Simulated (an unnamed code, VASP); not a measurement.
# Cross-check of Zr (linear Zr chain) between VASP and the unnamed code, part 2 of 2

Wanted: the spread between two codes on one cell, functional and k mesh. The cell is taken from a series of runs on this material, whose earlier steps may have relaxed, scaled, displaced or heated it; both programs get it as it stands.

VASP 6.6.1 and the unnamed code.

So far: The starting structure; the unnamed code: single point, LDA, pair 1; VASP: single point, LDA, pair 1; Comparison.

### Step 5. The unnamed code: single point, LDA, pair 2

Level of this step: the unnamed code beside VASP: Kohn-Sham DFT, plane waves, LDA (unnamed code).

With cell and atoms fixed, the geometry can't cause a difference; cores, projectors, grids and the points listed under the comparison can. The cell compared in this pair holds 132.68 Å³, against 138.21 Å³ for the pair before.

The cell is taken from a series of runs on this material, whose earlier steps may have relaxed, scaled, displaced or heated it; both programs get it as it stands.

input.yaml

```yaml
crystal:
  lattice:
    - [7.5, 0.0, 0.0]
    - [0.0, 7.5, 0.0]
    - [0.0, 0.0, 2.3586991917]
  atoms:
    - { symbol: Zr, position: [0.5, 0.5, 0.0], spin: 0.16 }
magnetization:
  spin_polarized: true
kpoints:
  mp_grid: { grid: [1, 1, 34] }
scf:
  occupations: { method: fermi_dirac, width: 0.05 }
hamiltonian:
  xc: lda
output:
  transmission:
    e_range: [-2, 2]
    de: 0.035
    kmesh: [1, 1]
    reduced_basis: true
    leads: [[0, 0]]
  stress: true
```

The run is started by

```bash
dft run input.yaml --threads 4 --pin off --max-ram 8192MiB --backend cpu --events-out ev --progress --plain --runs-dir out
```

Numbers of over 12 decimals in the logs are rounded to 6 here.

The program printed:

```text
[...]
Crystal: 1 atoms, lattice volume = 132.677 Å³
Basis set: ecut = 420 eV, 2583 PW (Γ)
Bands: 11, of which v1, the nominal top of the filled ones, is band 6 counted from 1 (5 counted from 0)
Symmetry: 16 space group operations
[...]
k-points: 18 of 34
[...]
Starting moments: Σ|m| = 0.16 μB on 1 of 1 site
[...]
--- Transmission ---
  basis      : 497 plane waves across, 3 finite elements along
  points     : 1, standing for a mesh of 1 x 1
[...]
crystal 0  : Zr1, at the sites [0, 0], period 2.3587 Å: whole cells are its period
[...]
filled         : 8.8 meV under the level at which it is neutral
    channels       : 6.000000e0 up, 5.000000e0 down
[...]
[key lines of the parts left out:]
SCF converged after 13 iterations
Magnetization: 0.5623 μB (6.2811 up, 5.7189 down)
Free energy (F): -4073.417416 eV
Fermi energy:    -0.733158 eV
P = ⅓ Tr σ = 0.6428 GPa (6.428 kbar)
```

It took 9.5 s on 4 threads of Intel Xeon 6975P-C (Granite Rapids), shared host.

### Step 6. VASP: single point, LDA, pair 2

The same cell, functional (in two slightly different forms), mesh and smearing now go to VASP, with its own data sets.

INCAR

```
SYSTEM = Zr
PREC = Accurate
ENCUT = 500
EDIFF = 1E-06
NELM = 200
ISMEAR = -1
SIGMA = 0.05
LREAL = .FALSE.
ALGO = Normal
GGA = PW92
NBANDS = 13
ISPIN = 2
MAGMOM = 0.21
LASPH = .TRUE.
LMAXMIX = 4
LORBIT = 11
LWAVE = .FALSE.
LCHARG = .FALSE.
ISIF = 2
GGA_COMPAT = .FALSE.
```

POSCAR

```
Zr
1.0
    7.5000000000      0.0000000000      0.0000000000
    0.0000000000      7.5000000000      0.0000000000
    0.0000000000      0.0000000000      2.3586991917
Zr
1
Direct
    0.5000000000      0.5000000000      0.0000000000
```

KPOINTS

```
Automatic mesh
0
Gamma
1 1 34
0 0 0
```

Potentials, in the order of the species: Zr_sv (LDA family, release 64).

The run is started by

```bash
mpirun -np 1 vasp_std
```

The program printed:

```text
[banner, memory and clock lines left out]
running    1 mpi-ranks, on    1 nodes
[...]
[... a notice as in an earlier step ...]

 LDA part: xc-table for (Slater(with rela. corr.)+PW92), standard interpolation
 POSCAR, INCAR and KPOINTS ok, starting setup
[...]
entering main loop
       N       E                     dE             d eps       ncg     rms          rms(c)
DAV:   1     0.570126896905E+02    0.57013E+02   -0.58870E+03  1304   0.646E+02
DAV:   2     0.466126687065E+00   -0.56547E+02   -0.52377E+02  1238   0.171E+02
DAV:   3    -0.584363869991E+01   -0.63098E+01   -0.58755E+01  1709   0.348E+01
DAV:   4    -0.601020824123E+01   -0.16657E+00   -0.16513E+00  1133   0.606E+00
[...]
DAV:  18    -0.524273476369E+01   -0.42035E-05   -0.64406E-06  1129   0.170E-02    0.740E-03
DAV:  19    -0.524273844580E+01   -0.36821E-05   -0.37410E-06  1228   0.142E-02    0.386E-03
DAV:  20    -0.524273883387E+01   -0.38807E-06   -0.16061E-07   833   0.284E-03
   1 F= -.52427388E+01 E0= -.52303358E+01  d E =-.248061E-01  mag=     0.5452
```

From OUTCAR (step 6):

```text
  Total       -0.4500306     -0.4500306      2.5381259      0.0000000      0.0000000      0.0000000
  in kB       -5.4344745     -5.4344745     30.6498710      0.0000000      0.0000000      0.0000000
  external PRESSURE =       6.5936406 kB  Pullay stress =       0.0000000 kB

  FREE ENERGIE OF THE ION-ELECTRON SYSTEM (eV)
  ---------------------------------------------------
  free  energy   TOTEN  =        -5.2427388339 eV

  energy  without entropy=       -5.2179327351  energy(sigma->0) =       -5.23033578

 magnetization (x)
# of ion       s       p       d       tot
------------------------------------------
    1        0.011   0.005   0.302   0.318

[... 1 part as in an earlier step ...]

[... 3 further parts left out ...]
[key lines of the parts left out:]
E-fermi :  -1.6054
```

### Step 7. Side by side

Compared:

```
          quantity  unnamed  VASP  difference
    pressure (GPa)    0.64  0.66       -0.02
 total moment (μB)    0.56  0.55       +0.02
moment on Zr1 (μB)    0.21  0.32       -0.11
```

### Step 8. The unnamed code: single point, LDA, pair 3

A single point takes one fixed geometry, so differences don't come from the geometry; what else differs is listed under the comparison. The cell compared in this pair holds 143.73 Å³, against 132.68 Å³ for the pair before.

The cell is taken from a series of runs on this material, whose earlier steps may have relaxed, scaled, displaced or heated it; both programs get it as it stands.

input.yaml: that of step 5 with these lines changed.

```diff
@@ -4,3 +4,3 @@
     - [0.0, 7.5, 0.0]
-    - [0.0, 0.0, 2.3586991917]
+    - [0.0, 0.0, 2.5552574577]
   atoms:
@@ -10,3 +10,3 @@
 kpoints:
-  mp_grid: { grid: [1, 1, 34] }
+  mp_grid: { grid: [1, 1, 32] }
 scf:
```

The run is started by

```bash
dft run input.yaml --threads 4 --pin off --max-ram 8192MiB --backend cpu --events-out ev --progress --plain --runs-dir out
```

The program printed:

```text
[...]
Crystal: 1 atoms, lattice volume = 143.733 Å³
Basis set: ecut = 420 eV, 2817 PW (Γ)
Bands: 11, of which v1, the nominal top of the filled ones, is band 6 counted from 1 (5 counted from 0)
Symmetry: 16 space group operations
[...]
k-points: 17 of 32
[...]
Starting moments: Σ|m| = 0.16 μB on 1 of 1 site
[...]
--- Transmission ---
  basis      : 497 plane waves across, 4 finite elements along
  points     : 1, standing for a mesh of 1 x 1
[...]
crystal 0  : Zr1, at the sites [0, 0], period 2.5553 Å: whole cells are its period
[...]
filled         : 10.1 meV under the level at which it is neutral
    channels       : 6.000000e0 up, 4.000000e0 down
[...]
[key lines of the parts left out:]
SCF converged after 12 iterations
Magnetization: 0.4416 μB (6.2208 up, 5.7792 down)
Free energy (F): -4073.438746 eV
Fermi energy:    -0.850861 eV
P = ⅓ Tr σ = -0.9773 GPa (-9.773 kbar)
```

Run time: 11 s. Hardware: 4 threads of Intel Xeon 6975P-C (Granite Rapids), shared host.

### Step 9. VASP: single point, LDA, pair 3

The same cell, functional (in two slightly different forms), mesh and smearing now go to VASP, with its own data sets.

INCAR: that of step 6 with these lines changed.

```diff
@@ -12,3 +12,3 @@
 ISPIN = 2
-MAGMOM = 0.21
+MAGMOM = 0.19
 LASPH = .TRUE.
```

POSCAR: that of step 6 with these lines changed.

```diff
@@ -4,3 +4,3 @@
     0.0000000000      7.5000000000      0.0000000000
-    0.0000000000      0.0000000000      2.3586991917
+    0.0000000000      0.0000000000      2.5552574577
 Zr
```

KPOINTS

```
Automatic mesh
0
Gamma
1 1 32
0 0 0
```

The run is started by

```bash
mpirun -np 1 vasp_std
```

The program printed:

```text
[... set-up lines as in an earlier step ...]
 entering main loop
       N       E                     dE             d eps       ncg     rms          rms(c)
DAV:   1     0.498295862199E+02    0.49830E+02   -0.58264E+03  1260   0.641E+02
DAV:   2    -0.201610812424E+00   -0.50031E+02   -0.46436E+02  1208   0.160E+02
DAV:   3    -0.584799396019E+01   -0.56464E+01   -0.53501E+01  1563   0.322E+01
DAV:   4    -0.598128826192E+01   -0.13329E+00   -0.13292E+00  1092   0.566E+00
[...]
DAV:  19    -0.526756279385E+01   -0.33240E-04   -0.11376E-04   987   0.780E-02    0.163E-02
DAV:  20    -0.526758187980E+01   -0.19086E-04   -0.12440E-05  1017   0.269E-02    0.287E-03
DAV:  21    -0.526758181891E+01    0.60891E-07   -0.16562E-07   737   0.349E-03
   1 F= -.52675818E+01 E0= -.52540675E+01  d E =-.270287E-01  mag=     0.4516
```

From OUTCAR (step 9):

```text
  Total       -0.4805053     -0.4805053     -1.6745300      0.0000000      0.0000000     -0.0000000
  in kB       -5.3561359     -5.3561359    -18.6657875      0.0000000      0.0000000     -0.0000000
  external PRESSURE =      -9.7926864 kB  Pullay stress =       0.0000000 kB

  FREE ENERGIE OF THE ION-ELECTRON SYSTEM (eV)
  ---------------------------------------------------
  free  energy   TOTEN  =        -5.2675818189 eV

  energy  without entropy=       -5.2405531022  energy(sigma->0) =       -5.25406746

 magnetization (x)
# of ion       s       p       d       tot
------------------------------------------
    1        0.007   0.002   0.244   0.254

[... 2 parts as in an earlier step ...]

[... 2 further parts left out ...]
[key lines of the parts left out:]
E-fermi :  -1.6574
```

### Step 10. Differences

Compared:

```
          quantity  unnamed  VASP  difference
    pressure (GPa)   -0.98  -0.98        0.00
 total moment (μB)    0.44   0.45       -0.01
moment on Zr1 (μB)    0.19   0.25       -0.07
```

### Step 11. What came out

```
difference in total moment (single point, LDA, pair 1) : -0.0082 μB
difference in total moment (single point, LDA, pair 2) : 0.017 μB
difference in total moment (single point, LDA, pair 3) : -0.010 μB
```

In words: The difference in total moment is -0.0082 μB (single point, LDA, pair 1). 5 further pairs of this series are not shown here. Such differences can come from data sets, numerical settings and the points named under the comparisons, not from the functional's error against experiment.

[Lines on the potential files, build, host, timing and source positions are cut from VASP's logs without a mark.]

[Logs are printed without paths, hosts, clocks, repeated set-up lines and the standing remarks that a program may print on its own settings, such as how far it seeks lower states.]

[Hosts, paths, dates, database ids (printed as entryN), source tags and the programs' standing remarks are cut or masked in the printed files.]

[VASP runs that did not converge can be left out without a line of their own.]
